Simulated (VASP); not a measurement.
Level of theory: r2SCAN meta-GGA, VASP's PBE PAW potentials (set 64) (plane waves; VASP).

VASP ran on this input.

**INCAR**
```
SYSTEM = Mn
PREC = Accurate
ENCUT = 400
EDIFF = 1E-6
NELM = 100
ALGO = Normal
LREAL = .FALSE.
LASPH = .TRUE.
ISMEAR = 1
SIGMA = 0.1
METAGGA = R2SCAN
LMIXTAU = .TRUE.
LMAXMIX = 4
ISPIN = 2
MAGMOM = 4.0
LORBIT = 10
LWAVE = .FALSE.
LCHARG = .FALSE.
IBRION = 2
ISIF = 3
NSW = 60
EDIFFG = -0.01
```

POSCAR:
```
Mn
1
    0.0000000000     1.7450000000     1.7450000000
    1.7450000000     0.0000000000     1.7450000000
    1.7450000000     1.7450000000     0.0000000000
Mn
1
Direct
  0.0000000000   0.0000000000   0.0000000000
```

File KPOINTS:
```
Automatic mesh
0
Gamma
16 16 16
0 0 0
```

POTCAR, in this order: Mn_pv (PBE.64 set). Program: vasp_std.

What VASP printed:

File OSZICAR:
```
       N       E                     dE             d eps       ncg     rms          rms(c)
DAV:   1     0.631332646692E+02    0.63133E+02   -0.69281E+03  7104   0.123E+03
DAV:   2    -0.153363370570E+02   -0.78470E+02   -0.75097E+02  7128   0.293E+02
DAV:   3    -0.165900683299E+02   -0.12537E+01   -0.12499E+01  7652   0.441E+01
DAV:   4    -0.165977336315E+02   -0.76653E-02   -0.76649E-02  7608   0.329E+00
DAV:   5    -0.165978371181E+02   -0.10349E-03   -0.10349E-03  7668   0.381E-01    0.181E+01
DAV:   6    -0.138034028267E+02    0.27944E+01   -0.61329E+00  7340   0.497E+01    0.580E+00
DAV:   7    -0.142497442428E+02   -0.44634E+00   -0.58827E-01  7372   0.143E+01    0.457E+00
DAV:   8    -0.142456175672E+02    0.41267E-02   -0.38016E-02  7376   0.383E+00    0.152E+00
DAV:   9    -0.142606008495E+02   -0.14983E-01   -0.40510E-02  7572   0.384E+00    0.736E-01
DAV:  10    -0.142647015461E+02   -0.41007E-02   -0.58910E-03  7192   0.989E-01    0.503E-01
DAV:  11    -0.142683638041E+02   -0.36623E-02   -0.68416E-03  7832   0.137E+00    0.594E-01
DAV:  12    -0.142699627811E+02   -0.15990E-02   -0.88182E-04  7520   0.345E-01    0.648E-01
DAV:  13    -0.142654497262E+02    0.45131E-02   -0.27568E-03  7352   0.788E-01    0.593E-01
DAV:  14    -0.142587632775E+02    0.66864E-02   -0.33633E-03  8440   0.828E-01    0.836E-01
DAV:  15    -0.142738816276E+02   -0.15118E-01   -0.31226E-02  7980   0.251E+00    0.309E-01
DAV:  16    -0.142751068937E+02   -0.12253E-02   -0.12580E-02  7904   0.154E+00    0.108E-01
DAV:  17    -0.142753004138E+02   -0.19352E-03   -0.66147E-04  7336   0.248E-01    0.789E-02
DAV:  18    -0.142753199420E+02   -0.19528E-04   -0.47478E-06  8200   0.208E-02    0.718E-02
DAV:  19    -0.142753492289E+02   -0.29287E-04   -0.53282E-05  7572   0.763E-02    0.317E-02
DAV:  20    -0.142753607941E+02   -0.11565E-04   -0.35862E-05  7872   0.662E-02    0.188E-02
DAV:  21    -0.142753667538E+02   -0.59597E-05   -0.10581E-05  7848   0.379E-02    0.204E-02
DAV:  22    -0.142753756290E+02   -0.88752E-05   -0.13614E-05  8312   0.475E-02    0.194E-02
DAV:  23    -0.142753937690E+02   -0.18140E-04   -0.36701E-05  8276   0.887E-02    0.198E-02
DAV:  24    -0.142753929809E+02    0.78807E-06   -0.25402E-06  6960   0.141E-02
   1 F= -.14275393E+02 E0= -.14275212E+02  d E =-.142754E+02  mag=     0.8482
       N       E                     dE             d eps       ncg     rms          rms(c)
DAV:   1    -0.143143836793E+02   -0.38990E-01   -0.34398E-01  7172   0.122E+01    0.176E+00
DAV:   2    -0.142767616759E+02    0.37622E-01   -0.97001E-02  7344   0.636E+00    0.744E-01
DAV:   3    -0.142757816334E+02    0.98004E-03   -0.40488E-03  7648   0.127E+00    0.348E-01
DAV:   4    -0.142759272073E+02   -0.14557E-03   -0.20170E-04  7348   0.172E-01    0.156E-01
DAV:   5    -0.142760043568E+02   -0.77150E-04   -0.35425E-04  7508   0.249E-01    0.718E-02
DAV:   6    -0.142760363201E+02   -0.31963E-04   -0.63958E-05  7548   0.774E-02    0.545E-02
DAV:   7    -0.142760471008E+02   -0.10781E-04   -0.17189E-04  7728   0.177E-01    0.196E-02
DAV:   8    -0.142760483088E+02   -0.12081E-05   -0.20134E-05  7396   0.569E-02    0.926E-03
DAV:   9    -0.142760473250E+02    0.98385E-06   -0.30667E-06  6016   0.199E-02
   2 F= -.14276047E+02 E0= -.14276215E+02  d E =-.654344E-03  mag=     0.9904
```

OUTCAR:
```
------------------------ aborting loop because EDIFF is reached ----------------------------------------
  FORCE on cell =-STRESS in cart. coord.  units (eV):
  Direction    XX          YY          ZZ          XY          YZ          ZX
  --------------------------------------------------------------------------------------
  Total       -0.0048271     -0.0048271     -0.0048271      0.0000000     -0.0000000      0.0000000
  in kB       -0.7193623     -0.7193623     -0.7193623      0.0000000     -0.0000000      0.0000000
  external PRESSURE =      -0.7193623 kB  Pullay stress =       0.0000000 kB
  volume of cell :       10.75
      direct lattice vectors                 reciprocal lattice vectors
    -0.000000000  1.751751472  1.751751472    -0.285428617  0.285428617  0.285428617
     1.751751472  0.000000000  1.751751472     0.285428617 -0.285428617  0.285428617
     1.751751472  1.751751472 -0.000000000     0.285428617  0.285428617 -0.285428617
 POSITION                                       TOTAL-FORCE (eV/Angst)
 -----------------------------------------------------------------------------------
      1.75175      1.75175     -0.00000         0.000000      0.000000      0.000000
 -----------------------------------------------------------------------------------
    total drift:                                0.000000      0.000000      0.000000
  FREE ENERGIE OF THE ION-ELECTRON SYSTEM (eV)
  ---------------------------------------------------
  free  energy   TOTEN  =       -14.2760473250 eV

  energy  without entropy=      -14.2765501067  energy(sigma->0) =      -14.27621492

 total charge

# of ion       s       p       d       tot
------------------------------------------
    1        0.462   6.419   5.126  12.007

 magnetization (x)

# of ion       s       p       d       tot
------------------------------------------
    1       -0.003  -0.010   1.005   0.993

 reached required accuracy - stopping structural energy minimisation
```
(Selected blocks of OUTCAR.)

CONTCAR:
```
Mn
   1.00000000000000
    -0.0000000000000000    1.7517514718800158    1.7517514718800158
     1.7517514718800158    0.0000000000000000    1.7517514718800158
     1.7517514718800158    1.7517514718800158   -0.0000000000000000
  Mn
     1
Direct
     0.0000000000000000    0.0000000000000000    1.0000000000000000
```

### OUTCAR
```
 val. band max:       10.2871108037   @ k =   0.5000   0.3125   0.0000

 cond. band min:      10.2988702787   @ k =   0.4375   0.0000   0.0000


 Fermi energy:        10.2931063509

 spin component 1

 k-point     1 :       0.0000    0.0000    0.0000
  band No.  band energies     occupation
      1     -39.6264      1.00000
      2     -39.6264      1.00000
      3     -39.6261      1.00000
      4       1.5972      1.00000
      5       8.9227      1.00000
      6       8.9227      1.00000
      7       8.9227      1.00000
      8      10.0114      1.00025
      9      10.0114      1.00025
     10      32.4462      0.00000
     11      37.2923      0.00000
     12      38.4153      0.00000

 k-point     2 :       0.0625    0.0000    0.0000
  band No.  band energies     occupation
      1     -39.6564      1.00000
      2     -39.6302      1.00000
      3     -39.6299      1.00000
      4       1.7694      1.00000
      5       8.8509      1.00000
      6       8.9750      1.00000
      7       8.9751      1.00000
      8       9.9865      1.00006
      9       9.9865      1.00006
     10      32.4341      0.00000
     11      36.8528      0.00000
     12      37.3580      0.00000

 k-point     3 :       0.1250    0.0000    0.0000
  band No.  band energies     occupation
      1     -39.7424      1.00000
      2     -39.6412      1.00000
      3     -39.6409      1.00000
      4       2.2699      1.00000
      5       8.6632      1.00000
      6       9.0863      1.00000
      7       9.0864      1.00000
      8       9.9582      1.00001
      9       9.9583      1.00001
     10      31.9476      0.00000
     11      34.7154      0.00000
     12      37.3208      0.00000

 k-point     4 :       0.1875    0.0000    0.0000
  band No.  band energies     occupation
      1     -39.8710      1.00000
      2     -39.6578      1.00000
      3     -39.6575      1.00000
      4       3.0425      1.00000
...
```

The moments were started parallel, and other spin orders were not tried in this run.

The structure comes from a measured Mn entry (Fm-3m) of the Crystallography Open Database, whose conditions weren't checked. This run relaxes it. Symmetry was kept, so distortions that lower it aren't found.
